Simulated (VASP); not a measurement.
Relaxed, unreconstructed slabs of BaF$_{2}$ (fluorite). All values below come from PBE GGA, VASP's PBE PAW potentials (set 64) (plane waves; VASP 6.6.1).

Slab and bulk use different k-meshes, so the surface energy is good to a few per cent at best.

### Question
Order the faces (110) [18 atoms], (111) [12 atoms] by surface energy, lowest first.

### Answer
(111) [12 atoms] (0.28 J/m²), (110) [18 atoms] (0.42 J/m²)

Runs of the series that failed, ran out of time, didn't relax or are held back are left out, and each face is given by its thickest slab.

The cell is a thin slab with vacuum, built from BaF2 (fluorite).
